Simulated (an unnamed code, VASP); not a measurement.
# W2C: VASP beside the unnamed code

One calculation is typed for both programs; each brings its own data sets. How far apart do they land? The cell is taken from a series of runs on this material, whose earlier steps may have relaxed, scaled, displaced or heated it; both programs get it as it stands.

Method: plane waves, with VASP 6.6.1 beside it; PBE, in the unnamed code.

### Step 1. The starting structure

The cell holds 3 atoms: 1 C and 2 W. Its edges and angles: a = 2.903 Å, b = 2.881 Å, c = 28.600 Å, α = 90.0°, β = 90.0°, γ = 120.2°. Vacuum lies along c.

Coordinates:

```cif
data_structure
_symmetry_space_group_name_H-M 'P 1'
_symmetry_Int_Tables_number 1
_cell_length_a 2.9027
_cell_length_b 2.8811
_cell_length_c 28.6000
_cell_angle_alpha 90.000
_cell_angle_beta 90.000
_cell_angle_gamma 120.247
_cell_volume 206.62
loop_
_atom_site_label
_atom_site_type_symbol
_atom_site_fract_x
_atom_site_fract_y
_atom_site_fract_z
_atom_site_occupancy
C1 C 0.00000 0.00000 0.34965 1
W2 W 0.33531 0.67062 0.39556 1
W3 W 0.66469 0.32938 0.30374 1
```

### Step 2. VASP: zone-centre phonons, PBE

Second derivatives magnify differences that forces hide, and they need a tight electronic threshold.

Lines of VASP's logs that name or quote its potential files are left out.

Contents of INCAR:

```
SYSTEM = W2C
PREC = Accurate
ENCUT = 600
EDIFF = 1E-08
NELM = 120
ISMEAR = 1
SIGMA = 0.2
LREAL = .FALSE.
ALGO = Normal
GGA = PE
NBANDS = 14
LASPH = .TRUE.
LORBIT = 11
LWAVE = .FALSE.
LCHARG = .FALSE.
ISIF = 2
IBRION = 8
GGA_COMPAT = .FALSE.
NELMDL = -8
KPAR = 2
```

Contents of POSCAR:

```
W2C
1.0
    2.9026676068      0.0000000000      0.0000000000
   -1.4513338034      2.4888949369      0.0000000000
    0.0000000000      0.0000000000     28.6000000000
C W
1 2
Direct
    0.0000000000      0.0000000000      0.3496503497
    0.3353105974      0.6706211948      0.3955621885
    0.6646894026      0.3293788052      0.3037385109
```

Contents of KPOINTS:

```
Automatic mesh
0
Gamma
18 18 1
0 0 0
```

Potentials, in the order of the species: C and W (PBE family, release 64).

The run is started by

```sh
$ mpirun -np 2 vasp_std
```

Numbers of over 12 decimals in the logs are rounded to 6 here.

The log of the run:

```text
[banner, memory and clock lines left out]
running    2 mpi-ranks, on    1 nodes
 distrk:  each k-point on    1 cores,    2 groups
 distr:  one band on    1 cores,    1 groups

 POSCAR found type information on POSCAR C W
 POSCAR found :  2 types and       3 ions
 LDA part: xc-table for (Slater+PW92), standard interpolation
 POSCAR, INCAR and KPOINTS ok, starting setup
 FFT: planning ... GRIDC
 FFT: planning ... GRID_SOFT
 FFT: planning ... GRID
 WAVECAR not read
 entering main loop
       N       E                     dE             d eps       ncg     rms          rms(c)
DAV:   1     0.106823535815E+03    0.10682E+03   -0.56103E+03  2548   0.921E+02
DAV:   2    -0.228825405695E+02   -0.12971E+03   -0.12279E+03  4542   0.180E+02
DAV:   3    -0.362906112884E+02   -0.13408E+02   -0.12978E+02  3556   0.680E+01
DAV:   4    -0.367596738763E+02   -0.46906E+00   -0.46030E+00  3702   0.148E+01
DAV:   5    -0.367735840561E+02   -0.13910E-01   -0.13888E-01  3658   0.218E+00
DAV:   6    -0.367741716830E+02   -0.58763E-03   -0.58753E-03  3948   0.385E-01
DAV:   7    -0.367741788134E+02   -0.71304E-05   -0.71303E-05  3688   0.392E-02
DAV:   8    -0.367741790629E+02   -0.24957E-06   -0.24953E-06  3990   0.496E-03    0.365E+01
DAV:   9    -0.324422679069E+02    0.43319E+01   -0.19581E+01  3284   0.265E+01    0.129E+01
DAV:  10    -0.321800763824E+02    0.26219E+00   -0.19329E+00  2792   0.100E+01    0.650E+00
DAV:  11    -0.321362673377E+02    0.43809E-01   -0.22707E-01  3508   0.356E+00    0.798E-01
DAV:  12    -0.321280366078E+02    0.82307E-02   -0.32496E-02  3512   0.108E+00    0.254E-01
DAV:  13    -0.321270784672E+02    0.95814E-03   -0.49316E-03  3556   0.482E-01    0.964E-02
DAV:  14    -0.321269831005E+02    0.95367E-04   -0.18463E-04  3738   0.112E-01    0.596E-02
[...]
DAV:  21    -0.321272594738E+02   -0.11599E-04   -0.86113E-07  3310   0.276E-03    0.793E-04
DAV:  22    -0.321272666369E+02   -0.71631E-05   -0.22536E-07  3090   0.116E-03    0.637E-04
DAV:  23    -0.321272698810E+02   -0.32441E-05   -0.95095E-08  2910   0.805E-04    0.165E-04
DAV:  24    -0.321272713369E+02   -0.14559E-05   -0.44946E-08  2988   0.648E-04    0.172E-04
DAV:  25    -0.321272714401E+02   -0.10314E-06   -0.16048E-09  2644   0.229E-04    0.605E-05
DAV:  26    -0.321272715948E+02   -0.15475E-06   -0.26982E-09  2350   0.137E-04    0.191E-05
DAV:  27    -0.321272716398E+02   -0.44977E-07   -0.10452E-09  2386   0.832E-05    0.119E-05
DAV:  28    -0.321272716455E+02   -0.57582E-08   -0.10139E-10  2222   0.361E-05
   1 F= -.32127272E+02 E0= -.32127681E+02  d E =0.122665E-02
 Linear response reoptimize wavefunctions to high precision
DAV:   1    -0.321272716493E+02   -0.37421E-08   -0.61859E-11  2354   0.249E-05
DAV:   2    -0.321272716493E+02    0.10004E-10    0.98898E-12  2150   0.112E-05
 Linear response DOF=           6
 Linear response progress:
  Degree of freedom:   1/  6
       N       E                     dE             d eps       ncg     rms          rms(c)
RMM:   1    -0.119170379184E+00   -0.11917E+00    0.76043E-02  6256   0.205E+00
RMM:   2    -0.117925294111E+00    0.12451E-02   -0.46862E-03  4105   0.538E-01    0.264E-01
RMM:   3    -0.118203480843E+00   -0.27819E-03   -0.91500E-04  4008   0.183E-01    0.142E-01
RMM:   4    -0.119277507396E+00   -0.10740E-02   -0.80638E-04  3925   0.159E-01    0.237E-02
RMM:   5    -0.119109570023E+00    0.16794E-03   -0.38291E-05  4200   0.416E-02    0.229E-03
RMM:   6    -0.119129693815E+00   -0.20124E-04   -0.28169E-06  4550   0.813E-03    0.125E-03
RMM:   7    -0.119114284935E+00    0.15409E-04   -0.24938E-07  4196   0.301E-03    0.443E-04
RMM:   8    -0.119120808371E+00   -0.65234E-05   -0.42658E-08  4314   0.113E-03    0.134E-04
RMM:   9    -0.119119597570E+00    0.12108E-05   -0.51069E-09  4513   0.353E-04    0.144E-05
RMM:  10    -0.119119604904E+00   -0.73345E-08   -0.47582E-09  4812   0.894E-05    0.698E-06
 first order change of Fermi-energy   0.43184E-03
 force on displaced ion       1 direction 1 : -15.210   0.000   0.000
 Linear response progress:
  Degree of freedom:   2/  6
       N       E                     dE             d eps       ncg     rms          rms(c)
RMM:   1    -0.119529877031E+00   -0.11953E+00    0.68844E-02  6230   0.204E+00
RMM:   2    -0.117789760108E+00    0.17401E-02   -0.46299E-03  4100   0.537E-01    0.261E-01
RMM:   3    -0.118086788269E+00   -0.29703E-03   -0.87144E-04  4007   0.181E-01    0.140E-01
RMM:   4    -0.119166484775E+00   -0.10797E-02   -0.78005E-04  3922   0.157E-01    0.239E-02
RMM:   5    -0.119081697194E+00    0.84788E-04   -0.46958E-05  4320   0.413E-02    0.200E-02
RMM:   6    -0.119002017852E+00    0.79679E-04   -0.13680E-05  4227   0.191E-02    0.234E-03
RMM:   7    -0.119015487125E+00   -0.13469E-04   -0.70021E-07  4315   0.439E-03    0.917E-04
RMM:   8    -0.119009342420E+00    0.61447E-05   -0.53281E-08  4356   0.135E-03    0.174E-04
RMM:   9    -0.119010506184E+00   -0.11638E-05   -0.69857E-09  4549   0.396E-04    0.800E-05
RMM:  10    -0.119010269424E+00    0.23676E-06    0.14842E-08  4590   0.138E-04    0.181E-05
RMM:  11    -0.119010411579E+00   -0.14215E-06   -0.29363E-09  4711   0.504E-05    0.847E-06
RMM:  12    -0.119010381823E+00    0.29756E-07   -0.58010E-09  4632   0.238E-05    0.290E-06
RMM:  13    -0.119010412014E+00   -0.30191E-07   -0.22344E-08  4753   0.146E-05    0.860E-07
RMM:  14    -0.119010411845E+00    0.16900E-09   -0.58860E-09  4088   0.102E-05    0.369E-07
 first order change of Fermi-energy   0.23813E-02
 force on displaced ion       1 direction 2 :  -0.000 -15.076  -0.084
 Linear response progress:
  Degree of freedom:   3/  6
       N       E                     dE             d eps       ncg     rms          rms(c)
RMM:   1    -0.141964204760E+00   -0.14196E+00    0.18804E-01  6171   0.223E+00
RMM:   2    -0.145745040171E+00   -0.37808E-02   -0.50537E-03  4131   0.564E-01    0.603E-01
RMM:   3    -0.146609226937E+00   -0.86419E-03   -0.31624E-03  4185   0.313E-01    0.457E-01
RMM:   4    -0.149478870202E+00   -0.28696E-02   -0.55557E-03  4861   0.325E-01    0.268E-01
RMM:   5    -0.146492989807E+00    0.29859E-02   -0.22896E-03  4220   0.238E-01    0.255E-02
RMM:   6    -0.146281448522E+00    0.21154E-03   -0.10163E-04  4175   0.558E-02    0.116E-02
RMM:   7    -0.146259176241E+00    0.22272E-04   -0.47889E-06  4547   0.117E-02    0.288E-03
RMM:   8    -0.146247097256E+00    0.12079E-04   -0.48102E-07  4420   0.319E-03    0.942E-04
RMM:   9    -0.146244899853E+00    0.21974E-05   -0.54261E-08  4489   0.899E-04    0.234E-04
RMM:  10    -0.146245630164E+00   -0.73031E-06   -0.90955E-08  4344   0.417E-04    0.139E-04
RMM:  11    -0.146245567769E+00    0.62395E-07   -0.69892E-08  4486   0.320E-04    0.804E-05
RMM:  12    -0.146245493829E+00    0.73939E-07    0.51964E-09  4623   0.205E-04    0.330E-05
RMM:  13    -0.146245461093E+00    0.32736E-07   -0.47838E-09  4754   0.129E-04    0.239E-05
RMM:  14    -0.146245535052E+00   -0.73959E-07    0.46923E-08  4580   0.469E-05    0.830E-06
RMM:  15    -0.146245535028E+00    0.24450E-10    0.27507E-09  4734   0.680E-05    0.748E-06
 first order change of Fermi-energy   0.47643E-04
 force on displaced ion       1 direction 3 :  -0.000  -0.084 -22.292
 Linear response progress:
  Degree of freedom:   4/  6
       N       E                     dE             d eps       ncg     rms          rms(c)
RMM:   1    -0.110514216866E+00   -0.11051E+00   -0.98274E-02  8125   0.195E+00
RMM:   2    -0.108394915690E+00    0.21193E-02   -0.32815E-03  7054   0.366E-01    0.200E-01
RMM:   3    -0.107394850243E+00    0.10001E-02   -0.51570E-04  7404   0.130E-01    0.120E-01
RMM:   4    -0.106841355698E+00    0.55349E-03   -0.57652E-04  7310   0.145E-01    0.187E-02
RMM:   5    -0.106862276439E+00   -0.20921E-04   -0.12205E-05  8171   0.197E-02    0.331E-03
RMM:   6    -0.106863929252E+00   -0.16528E-05   -0.11748E-06  7970   0.483E-03    0.177E-03
RMM:   7    -0.106863526567E+00    0.40269E-06   -0.23366E-07  7986   0.200E-03    0.715E-04
RMM:   8    -0.106861629708E+00    0.18969E-05   -0.82729E-10  7873   0.794E-04    0.173E-04
RMM:   9    -0.106860935079E+00    0.69463E-06   -0.29997E-09  8398   0.266E-04    0.480E-05
RMM:  10    -0.106860869012E+00    0.66067E-07    0.12751E-07  8078   0.107E-04    0.148E-05
RMM:  11    -0.106860890719E+00   -0.21708E-07   -0.36190E-08  8679   0.319E-05    0.659E-06
RMM:  12    -0.106860906686E+00   -0.15967E-07   -0.54046E-09  7825   0.194E-05    0.121E-06
RMM:  13    -0.106860909761E+00   -0.30754E-08   -0.26813E-08  8327   0.109E-05    0.517E-07
 first order change of Fermi-energy  -0.85172E-03
 force on displaced ion       2 direction 1 :  -6.813   0.021  -0.001
 Linear response progress:
  Degree of freedom:   5/  6
       N       E                     dE             d eps       ncg     rms          rms(c)
RMM:   1    -0.110540694281E+00   -0.11054E+00   -0.99063E-02  4505   0.195E+00
RMM:   2    -0.108329011721E+00    0.22117E-02   -0.33356E-03  3921   0.367E-01    0.199E-01
RMM:   3    -0.107308881396E+00    0.10201E-02   -0.52802E-04  4101   0.130E-01    0.119E-01
RMM:   4    -0.106742287311E+00    0.56659E-03   -0.58582E-04  4018   0.146E-01    0.189E-02
RMM:   5    -0.106762917500E+00   -0.20630E-04   -0.13616E-05  4523   0.201E-02    0.552E-03
RMM:   6    -0.106763420619E+00   -0.50312E-06   -0.24193E-06  4388   0.698E-03    0.290E-03
RMM:   7    -0.106763377584E+00    0.43034E-07   -0.27860E-07  4224   0.275E-03    0.689E-04
RMM:   8    -0.106761003241E+00    0.23743E-05   -0.36858E-08  4472   0.942E-04    0.138E-04
RMM:   9    -0.106760619760E+00    0.38348E-06   -0.75250E-09  4677   0.259E-04    0.650E-05
RMM:  10    -0.106760495500E+00    0.12426E-06   -0.17001E-09  4437   0.112E-04    0.198E-05
RMM:  11    -0.106760511255E+00   -0.15755E-07   -0.40841E-09  4601   0.431E-05    0.774E-06
RMM:  12    -0.106760524954E+00   -0.13699E-07   -0.12090E-08  4417   0.240E-05    0.181E-06
RMM:  13    -0.106760531198E+00   -0.62435E-08   -0.12807E-08  4668   0.138E-05    0.714E-07
 first order change of Fermi-energy   0.39537E-01
 force on displaced ion       2 direction 2 :   0.000  -6.727  -0.092
 Linear response progress:
  Degree of freedom:   6/  6
       N       E                     dE             d eps       ncg     rms          rms(c)
RMM:   1    -0.160531351848E+00   -0.16053E+00   -0.10257E-01  4471   0.192E+00
RMM:   2    -0.157365322980E+00    0.31660E-02   -0.40513E-03  4008   0.404E-01    0.519E-01
RMM:   3    -0.157068829489E+00    0.29649E-03   -0.60281E-04  4329   0.136E-01    0.299E-01
RMM:   4    -0.157110133052E+00   -0.41304E-04   -0.28900E-04  4167   0.117E-01    0.814E-02
RMM:   5    -0.157165289256E+00   -0.55156E-04   -0.12468E-04  4250   0.546E-02    0.381E-02
RMM:   6    -0.157091358345E+00    0.73931E-04   -0.40878E-05  4126   0.315E-02    0.845E-03
RMM:   7    -0.157065483798E+00    0.25875E-04   -0.46629E-06  4343   0.133E-02    0.195E-03
RMM:   8    -0.157065143598E+00    0.34020E-06   -0.27324E-07  4489   0.270E-03    0.111E-03
RMM:   9    -0.157063609593E+00    0.15340E-05   -0.38963E-08  4268   0.112E-03    0.285E-04
RMM:  10    -0.157063879727E+00   -0.27013E-06   -0.12340E-08  4468   0.497E-04    0.129E-04
RMM:  11    -0.157064399468E+00   -0.51974E-06   -0.12180E-08  4480   0.241E-04    0.612E-05
RMM:  12    -0.157065006549E+00   -0.60708E-06   -0.28413E-08  4588   0.141E-04    0.482E-05
RMM:  13    -0.157065618986E+00   -0.61244E-06   -0.44032E-08  4698   0.139E-04    0.194E-05
RMM:  14    -0.157065704168E+00   -0.85182E-07   -0.78858E-08  4675   0.640E-05    0.109E-05
RMM:  15    -0.157065748367E+00   -0.44199E-07   -0.75566E-08  4670   0.368E-05    0.517E-06
RMM:  16    -0.157065752848E+00   -0.44813E-08   -0.25306E-08  4681   0.319E-05    0.436E-06
 first order change of Fermi-energy   0.44143E+00
 force on displaced ion       2 direction 3 :   0.000  -0.070 -13.463
 Linear response finished
```

From OUTCAR (step 2):

```text
ion  position               nearest neighbor table
   1  0.000  0.000  0.350-   3 2.12   2 2.12   3 2.12   2 2.12   3 2.12   2 2.12
   2  0.335  0.671  0.396-   1 2.12   1 2.12   1 2.12   3 3.10   3 3.12   3 3.12
   3  0.665  0.329  0.304-   1 2.12   1 2.12   1 2.12   2 3.10   2 3.12   2 3.12

  LATTYP: Found a base centered orthorhombic cell.
 ALAT       =     2.9026676068
 B/A-ratio  =     1.7149017897
 C/A-ratio  =     9.8530055364

 Subroutine GETGRP returns: Found  4 space group operations
 (whereof  2 operations were pure point group operations)

The static configuration has the point symmetry C_1h.
 The point group associated with its full space group is C_2h.

 Found     91 irreducible k-points:

   k-points           NKPTS =     91   k-points in BZ     NKDIM =     91   number of bands    NBANDS=     14

   dimension x,y,z NGX =    24 NGY =   24 NGZ =  240
   dimension x,y,z NGXF=    48 NGYF=   48 NGZF=  480

   ENCUT  =  600.0 eV  44.10 Ry    6.64 a.u.   5.80  5.75 57.12*2*pi/ulx,y,z

   NELECT =      16.0000    total number of electrons

 k-points in reciprocal lattice and weights: Automatic mesh
   0.00000000  0.00000000  0.00000000       0.003
   0.05555556  0.00000000  0.00000000       0.012
   0.11111111  0.00000000  0.00000000       0.012
   0.16666667  0.00000000  0.00000000       0.012
   0.22222222  0.00000000  0.00000000       0.012
   0.27777778  0.00000000  0.00000000       0.012
   0.33333333  0.00000000  0.00000000       0.012
   0.38888889  0.00000000  0.00000000       0.012
   0.44444444  0.00000000  0.00000000       0.012
[...]
0.11111111  0.44444444  0.00000000       0.006
   0.00000000  0.50000000  0.00000000       0.003

 average (electrostatic) potential at core
       1 -58.2947       2 -48.7130       3 -48.7130

  Total       -1.1391695     -0.4821417     -0.0863745      0.0000000     -0.0009869      0.0000000
  in kB       -8.8334229     -3.7386552     -0.6697707      0.0000000     -0.0076528      0.0000000
  external PRESSURE =      -4.4139496 kB  Pullay stress =       0.0000000 kB

  energy-cutoff  :      600.00
  volume of cell :      206.62
      direct lattice vectors                 reciprocal lattice vectors
     2.902667607  0.000000000  0.000000000     0.344510683  0.200892369  0.000000000
    -1.451333803  2.488894937  0.000000000     0.000000000  0.401784738  0.000000000
     0.000000000  0.000000000 28.600000000     0.000000000  0.000000000  0.034965035

 POSITION                                       TOTAL-FORCE (eV/Angst)
 -----------------------------------------------------------------------------------
      0.00000      0.00000     10.00000        -0.000000      0.000000      0.000000
      0.00000      1.66911     11.31308         0.000000     -0.000111     -0.023847
      1.45133      0.81979      8.68692         0.000000      0.000111      0.023847
 -----------------------------------------------------------------------------------
    total drift:                               -0.000000     -0.000000     -0.000005

 Eigenvectors and eigenvalues of the dynamical matrix
 ----------------------------------------------------

   1 f  =   21.643300 THz   135.988864 2PiTHz  721.942775 cm-1    89.509456 meV
             X         Y         Z           dx          dy          dz
      0.000000  0.000000 10.000000     0.000000    0.011365    0.983989
      0.000000  1.669106 11.313079    -0.000000   -0.001507   -0.125760
      1.451334  0.819789  8.686921    -0.000000   -0.001507   -0.125760

   2 f  =   17.877349 THz   112.326697 2PiTHz  596.324176 cm-1    73.934742 meV
             X         Y         Z           dx          dy          dz
      0.000000  0.000000 10.000000     0.984064    0.000000   -0.000000
      0.000000  1.669106 11.313079    -0.125733   -0.000000    0.000000
      1.451334  0.819789  8.686921    -0.125733   -0.000000    0.000000

   3 f  =   17.797656 THz   111.825973 2PiTHz  593.665913 cm-1    73.605159 meV
             X         Y         Z           dx          dy          dz
      0.000000  0.000000 10.000000    -0.000000    0.983999   -0.011355
      0.000000  1.669106 11.313079     0.000000   -0.125721    0.001548
      1.451334  0.819789  8.686921     0.000000   -0.125721    0.001548

   4 f  =    4.579989 THz    28.776918 2PiTHz  152.771980 cm-1    18.941303 meV
             X         Y         Z           dx          dy          dz
      0.000000  0.000000 10.000000    -0.000000   -0.000000   -0.000000
      0.000000  1.669106 11.313079     0.000000    0.008682    0.707053
      1.451334  0.819789  8.686921    -0.000000   -0.008682   -0.707053

   5 f  =    2.829952 THz    17.781110 2PiTHz   94.397025 cm-1    11.703734 meV
             X         Y         Z           dx          dy          dz
      0.000000  0.000000 10.000000    -0.000000    0.000000    0.000000
      0.000000  1.669106 11.313079     0.707107    0.000000   -0.000000
      1.451334  0.819789  8.686921    -0.707107   -0.000000    0.000000

   6 f  =    2.804786 THz    17.622990 2PiTHz   93.557591 cm-1    11.599658 meV
             X         Y         Z           dx          dy          dz
      0.000000  0.000000 10.000000     0.000000   -0.000000   -0.000000
      0.000000  1.669106 11.313079     0.000000   -0.707053    0.008682
      1.451334  0.819789  8.686921    -0.000000    0.707053   -0.008682

   7 f/i=    0.000747 THz     0.004691 2PiTHz    0.024902 cm-1     0.003087 meV
             X         Y         Z           dx          dy          dz
      0.000000  0.000000 10.000000     0.177813   -0.000000    0.000000
      0.000000  1.669106 11.313079     0.695839   -0.000000    0.000000
      1.451334  0.819789  8.686921     0.695839   -0.000000    0.000000

   8 f/i=    0.001387 THz     0.008713 2PiTHz    0.046256 cm-1     0.005735 meV
             X         Y         Z           dx          dy          dz
      0.000000  0.000000 10.000000     0.000000    0.152257   -0.091914
      0.000000  1.669106 11.313079     0.000000    0.595568   -0.359838
      1.451334  0.819789  8.686921     0.000000    0.595568   -0.359838

   9 f/i=    0.002678 THz     0.016829 2PiTHz    0.089340 cm-1     0.011077 meV
             X         Y         Z           dx          dy          dz
      0.000000  0.000000 10.000000     0.000000    0.091836    0.152276
      0.000000  1.669106 11.313079     0.000000    0.359848    0.595566
      1.451334  0.819789  8.686921     0.000000    0.359848    0.595566

 ELASTIC MODULI CONTR FROM IONIC RELAXATION (kBar)
 Direction    XX          YY          ZZ          XY          YZ          ZX
 --------------------------------------------------------------------------------
 XX        -504.1474   -328.7621   -413.0265      0.0000     74.4302     -0.0000
 YY        -328.7621   -506.4072   -426.9574     -0.0000    -70.2417      0.0000
 ZZ        -413.0265   -426.9574   -423.4489     -0.0000     -3.1336      0.0000
 XY           0.0000     -0.0000     -0.0000    -44.4117     -0.0000     65.9996
 YZ          74.4302    -70.2417     -3.1336     -0.0000    -59.3023      0.0000
 ZX          -0.0000      0.0000      0.0000     65.9996      0.0000    -98.0810
 --------------------------------------------------------------------------------
```

[end of part 1 of 2]

[Lines on the potential files, build, host, timing and source positions are cut from VASP's logs without a mark.]

[Logs are printed without paths, hosts, clocks, repeated set-up lines and the standing remarks that a program may print on its own settings, such as how far it seeks lower states.]

[Hosts, paths, dates, database ids (printed as entryN), source tags and the programs' standing remarks are cut or masked in the printed files.]

[VASP runs that did not converge can be left out without a line of their own.]
